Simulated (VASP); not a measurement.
A convergence study with VASP on Sn (diamond): a few settings are varied, all else stays as given below, so the limit is that of these other settings. The cell's lengths are 1 % over those of the tabulated start and one atom is moved, so it is off equilibrium.

```
CELL_PARAMETERS angstrom
      0.00000     3.27694     3.27694
      3.27694     0.00000     3.27694
      3.27694     3.27694     0.00000
ATOMIC_POSITIONS crystal
  Sn 0.00000 0.00000 0.00000
  Sn 0.24075 0.25925 0.25925
```

Level of theory: PBEsol GGA, VASP's PBE PAW potentials (set 64) (plane waves; VASP). The last row used: 900 eV cut-off, 6×6×6 Γ-centred mesh, Gaussian smearing of 0.050 eV, potentials Sn.

Energies of different potentials or hybrids have different zeros.

```csv
setting,E (eV/atom),pressure (GPa),largest force (eV/Å),plane waves
"ENCUT = 300, POTCAR Sn_d",-4.2085,-0.53,0.440,869
"ENCUT = 400, POTCAR Sn_d",-4.2082,-0.23,0.440,1303
"ENCUT = 520, POTCAR Sn_d",-4.2084,-0.23,0.440,1917
"ENCUT = 700, POTCAR Sn_d",-4.2088,-0.18,0.440,2972
"ENCUT = 900, POTCAR Sn_d",-4.2087,-0.18,0.440,4338
"ENCUT = 300, POTCAR Sn",-4.1864,-0.04,0.447,869
"ENCUT = 400, POTCAR Sn",-4.1866,-0.04,0.447,1303
"ENCUT = 520, POTCAR Sn",-4.1867,-0.04,0.447,1917
"ENCUT = 700, POTCAR Sn",-4.1867,-0.04,0.447,2972
"ENCUT = 900, POTCAR Sn",-4.1867,-0.04,0.447,4338
```

Left out are rungs that failed or repeat a setting and relaxations that didn't move; long series are thinned to 24 rows.

The compound is Sn in the diamond structure, grey tin, stable below 13 °C. The cell was not relaxed at this level, it is distorted from the ideal structure.
